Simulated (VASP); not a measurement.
CaSe in VASP 6.6.1, single-point calculation

INCAR

```
ISIF = 2
ENCUTT = 520
NBANDS = 15
EDIFF = 1E-7
GGA = PE
LCHARG = .FALSE.
NSW = 0
SIGMA = 0.02
NELM = 76
PREC = Accurate
LREAL = .FALSE.
LWAVE = .FALSE.
IBRION = -1
LASPH = .TRUE.
ISMEAR = -1
```

KPOINTS

```
KPOINTS created by Atomic Simulation Environment
0
Gamma
6 6 6
0 0 0
```

POSCAR

```
Ca Se
 1.0000000000000000
    -0.2225753366000000    3.2048942523999999    3.2048942523999999
     3.2048942523999999   -0.2225753366000000    3.2048942523999999
     3.2048942523999999    3.2048942523999999   -0.2225753366000000
 Ca  Se
   1   1
Cartesian
 -0.0487400218221990 -0.0487400218221989 -0.0487400218221990
  1.5955433138721988  1.5955433138721988  1.5955433138721988
```

The recommended PBE PAW datasets give the neutral cell 16 valence electrons.

Command

```
mpirun -np 1 vasp_std
```

OSZICAR

```
N       E                     dE             d eps       ncg     rms          rms(c)
DAV:   1     0.656011159007E+02    0.65601E+02   -0.51167E+03  1008   0.572E+02
DAV:   2    -0.609987112018E+01   -0.71701E+02   -0.68798E+02  1240   0.175E+02
DAV:   3    -0.922957740211E+01   -0.31297E+01   -0.31129E+01  1381   0.341E+01
DAV:   4    -0.937941494701E+01   -0.14984E+00   -0.14981E+00  1351   0.673E+00
DAV:   5    -0.938076525590E+01   -0.13503E-02   -0.13503E-02  1344   0.693E-01    0.435E+00
DAV:   6    -0.897354379166E+01    0.40722E+00   -0.54479E-01  1149   0.305E+00    0.251E+00
DAV:   7    -0.893598119245E+01    0.37563E-01   -0.21294E-01  1296   0.220E+00    0.105E+00
DAV:   8    -0.894956215184E+01   -0.13581E-01   -0.26944E-02  1094   0.114E+00    0.212E-01
DAV:   9    -0.894979296872E+01   -0.23082E-03   -0.22804E-03  1289   0.351E-01    0.111E-01
DAV:  10    -0.895076636467E+01   -0.97340E-03   -0.79693E-04  1058   0.150E-01    0.372E-02
DAV:  11    -0.895094310849E+01   -0.17674E-03   -0.30918E-04  1261   0.870E-02    0.108E-02
DAV:  12    -0.895094576236E+01   -0.26539E-05   -0.19182E-05  1128   0.182E-02    0.514E-03
DAV:  13    -0.895094845689E+01   -0.26945E-05   -0.39568E-06  1261   0.103E-02    0.274E-03
DAV:  14    -0.895094857929E+01   -0.12240E-06   -0.33834E-07  1197   0.335E-03    0.825E-04
DAV:  15    -0.895094860187E+01   -0.22584E-07   -0.74399E-08  1033   0.145E-03
   1 F= -.89509486E+01 E0= -.89509486E+01  d E =-.412434E-10
```

Standard output (part)

```
POSCAR found type information on POSCAR CaSe
 POSCAR found :  2 types and       2 ions
 LDA part: xc-table for (Slater+PW92), standard interpolation
 POSCAR, INCAR and KPOINTS ok, starting setup
 WAVECAR not read
 entering main loop
```

It converged. Results: gap between bands v and c on the k mesh 2.86 eV; least direct gap on the k mesh 2.86 eV; pressure -0.9 GPa. Band v is the last that the valence electrons fill when counted band by band, and c is the next.

Problem. Why shouldn't this run be trusted?

Solution. Misspelt tag. On sound settings PBE gives a gap of 2.86 eV on its mesh and a pressure of -0.7 GPa for the intended cell. This run's energy (σ→0) differs from it by -5 meV an atom.

Run time: the VASP run behind this (2 atoms in its input) took 12 s (wall time) on one MPI rank of Intel Xeon Platinum 8488C. The host was shared, so the time is rough.
